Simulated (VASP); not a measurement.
Output of a VASP run:

### OSZICAR
```
       N       E                     dE             d eps       ncg     rms          rms(c)
DAV:   1     0.765709619426E+02    0.76571E+02   -0.59959E+03   638   0.112E+03
DAV:   2    -0.557212494103E+00   -0.77128E+02   -0.72510E+02   964   0.294E+02
DAV:   3    -0.714838495090E+01   -0.65912E+01   -0.64017E+01  1021   0.676E+01
DAV:   4    -0.727567171133E+01   -0.12729E+00   -0.12704E+00  1057   0.779E+00
DAV:   5    -0.727742169991E+01   -0.17500E-02   -0.17493E-02   957   0.923E-01    0.136E+01
DAV:   6    -0.697720875929E+01    0.30021E+00   -0.93603E-01  1028   0.564E+00    0.956E+00
DAV:   7    -0.699060384556E+01   -0.13395E-01   -0.16458E-01  1108   0.272E+00    0.324E+00
DAV:   8    -0.699293270239E+01   -0.23289E-02   -0.22596E-02   990   0.103E+00    0.127E-01
DAV:   9    -0.699323389220E+01   -0.30119E-03   -0.77727E-04   856   0.237E-01    0.110E-01
DAV:  10    -0.699350293469E+01   -0.26904E-03   -0.40256E-04   820   0.154E-01    0.707E-02
DAV:  11    -0.699349439795E+01    0.85367E-05   -0.69375E-05  1041   0.552E-02    0.208E-02
DAV:  12    -0.699349562886E+01   -0.12309E-05   -0.31217E-06   785   0.147E-02    0.150E-02
DAV:  13    -0.699349559959E+01    0.29269E-07   -0.10322E-06  1084   0.896E-03    0.415E-03
DAV:  14    -0.699349564282E+01   -0.43223E-07   -0.55264E-08   559   0.195E-03
   1 F= -.69934956E+01 E0= -.69934956E+01  d E =-.212294E-16
```

File OUTCAR:
```
------------------------ aborting loop because EDIFF is reached ----------------------------------------
  FORCE on cell =-STRESS in cart. coord.  units (eV):
  Direction    XX          YY          ZZ          XY          YZ          ZX
  --------------------------------------------------------------------------------------
  Total       -0.5580903     -0.5580903     -0.5580903      0.0000000     -0.0000000      0.0000000
  in kB      -17.5952488    -17.5952488    -17.5952488      0.0000000     -0.0000000      0.0000000
  external PRESSURE =     -17.5952488 kB  Pullay stress =       0.0000000 kB
  volume of cell :       50.82
      direct lattice vectors                 reciprocal lattice vectors
     0.000000000  2.939881876  2.939881876    -0.170074861  0.170074861  0.170074861
     2.939881876  0.000000000  2.939881876     0.170074861 -0.170074861  0.170074861
     2.939881876  2.939881876  0.000000000     0.170074861  0.170074861 -0.170074861
  FREE ENERGIE OF THE ION-ELECTRON SYSTEM (eV)
  ---------------------------------------------------
  free  energy   TOTEN  =        -6.9934956428 eV

  energy  without entropy=       -6.9934956428  energy(sigma->0) =       -6.99349564
```
(Selected blocks of OUTCAR.)

POSCAR:
```
EuS
1
    0.0000000000     2.9398818759     2.9398818759
    2.9398818759     0.0000000000     2.9398818759
    2.9398818759     2.9398818759     0.0000000000
Eu S
1 1
Direct
  0.0000000000   0.0000000000   0.0000000000
  0.5000000000   0.5000000000   0.5000000000
```

### Question
Reconstruct the remaining input files.

### Answer
One answer among several that fit: the input of the run itself, optB86b-vdW, plane waves, VASP's PBE PAW potentials (set 64).

### INCAR
```
SYSTEM = EuS
PREC = Accurate; ENCUT = 520; LREAL = .FALSE.
LASPH = .TRUE.
EDIFF = 1E-7; NELM = 100; ALGO = Normal
LMAXMIX = 6
ISMEAR = 0; SIGMA = 0.05
GGA = MK; LUSE_VDW = .TRUE.; AGGAC = 0.0
PARAM1 = 0.1234; PARAM2 = 1.0
ISIF = 2
LWAVE = .FALSE.; LCHARG = .FALSE.
```

File KPOINTS:
```
K-points
0
Gamma
 8 8 8
0 0 0
```

POTCAR, in this order: Eu_2 S (PBE.64 set). Program: vasp_std.

The 4f electrons are frozen in the core of the lanthanide potential, so 4f levels, which can set the real gap, and their magnetism are missing.

The compound is EuS in the rock salt structure. This cell is one point of a volume scan, at 1.03 of the reference volume.
